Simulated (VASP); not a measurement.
Here is the system:

```
CELL_PARAMETERS angstrom
      1.54970    -2.68415     0.00000
      1.54970     2.68415     0.00000
      0.00000     0.00000     3.53657
ATOMIC_POSITIONS crystal
  Mg 0.00000 0.00000 0.00000
  B  0.33333 0.66667 0.50000
  B  0.66667 0.33333 0.50000
```

Computed with RPBE GGA, VASP's PBE PAW potentials (set 64) (plane waves; VASP 6.6.1). Numerical set-up: 520 eV cut-off, 13×13×10 Γ-centred mesh, tetrahedra with Blöchl corrections, potentials Mg B.

The cores are frozen, which limits the accuracy of field gradients.

Problem. Give the principal components of the electric field gradient (V/Å²) and the asymmetry η at each nucleus.

Solution. 
| atom | Vxx | Vyy | Vzz | η |
|---|---|---|---|---|
| Mg1 | 0.2 | 0.2 | -0.4 | 0.00 |
| B2 | -9.5 | -9.5 | 19.0 | 0.00 |
| B3 | -9.5 | -9.5 | 19.0 | 0.00 |

The compound is MgB2 in the AlB2 type structure. It was relaxed first.
